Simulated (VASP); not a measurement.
Level of theory: PBE GGA, VASP's PBE PAW potentials (set 64) (plane waves; VASP 6.6.1).

VASP input:

INCAR:
```
SYSTEM = ZnGeP2
PREC = Accurate
ENCUT = 500
EDIFF = 1E-6
NELM = 100
ALGO = Normal
LREAL = .FALSE.
LASPH = .TRUE.
ISMEAR = 0
SIGMA = 0.05
GGA = PE
LMAXMIX = 4
LWAVE = .FALSE.
LCHARG = .FALSE.
IBRION = 2
ISIF = 3
NSW = 40
EDIFFG = -0.02
PSTRESS = 300
```

**KPOINTS**
```
kpoints
0
Gamma
6 6 6
0 0 0
```

File POSCAR:
```
ZnGeP2
1
   -2.5420486205     2.5420486205     5.0054761528
    2.5420486205    -2.5420486205     5.0054761528
    2.5420486205     2.5420486205    -5.0054761528
Zn Ge P
2 2 4
Direct
  1.0000000000   0.0000000000   0.0000000000
  0.7500000000   0.2500000000   0.5000000000
  0.5000000000   0.5000000000   0.0000000000
  0.2500000000   0.7500000000   0.5000000000
  0.8750000000   0.8766224620   0.5016224620
  0.1233775380   0.6250000000   0.9983775380
  0.3750000000   0.3733775380   0.4983775380
  0.6266224620   0.1250000000   0.0016224620
```

POTCAR, in this order: Zn Ge_d P (PBE.64 set). Program: vasp_std.

Task: Predict the energy per atom (σ→0) and band gap (on the k-mesh).

Result: 
```
Quantity                          Result
------------------------  --------------
energy per atom (σ→0)     -3.992 eV/atom
band gap (on the k-mesh)         0.84 eV
```

**OSZICAR**
```
...
DAV:   9    -0.319339977610E+02    0.93408E-02   -0.37419E-02  3460   0.134E+00    0.220E-01
DAV:  10    -0.319339554373E+02    0.42324E-04   -0.43490E-03  3036   0.587E-01    0.165E-01
DAV:  11    -0.319340602574E+02   -0.10482E-03   -0.50668E-04  3276   0.236E-01    0.825E-02
DAV:  12    -0.319341434524E+02   -0.83195E-04   -0.24465E-04  3093   0.233E-01    0.213E-02
DAV:  13    -0.319341438164E+02   -0.36399E-06   -0.67210E-05  2847   0.121E-01    0.106E-02
DAV:  14    -0.319341458917E+02   -0.20752E-05   -0.12014E-05  2827   0.248E-02    0.358E-03
DAV:  15    -0.319341463568E+02   -0.46516E-06   -0.19952E-06  2077   0.133E-02
   1 F= -.77080318E+01 E0= -.77080318E+01  d E =-.770803E+01
```

The compound is ZnGeP2 in the chalcopyrite structure. It was relaxed first under an external pressure of 30 GPa. With PSTRESS set, F and E0 in the last line of OSZICAR are enthalpies, which include the pressure–volume term; the energy per atom in the table leaves it out.
